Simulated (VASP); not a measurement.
Data:

```
Na
1.0
   -2.11688     2.11688     2.11688
    2.11688    -2.11688     2.11688
    2.11688     2.11688    -2.11688
Na
1
Direct
  0.00000   0.00000   0.00000
```

Method: optB88-vdW, VASP's PBE PAW potentials (set 64) (plane waves; VASP). Run with 520 eV cut-off, 12×12×12 Γ-centred mesh, first-order Methfessel-Paxton smearing of 0.10 eV, potentials Na_pv.

Q: The job: Na (bcc), 1 atom, optB88-vdW, static run, 520 eV, 12×12×12 Γ-centred mesh. Roughly how much core time does it take on a busy server core?

A: About 50 core-seconds (one run on a shared machine, a rough figure). It had 72 irreducible k-points, 7 bands, up to 1048 plane waves and 11 electronic steps.

The compound is Na in the bcc structure. This cell is one point of a volume scan, at 1.06 of the reference volume.
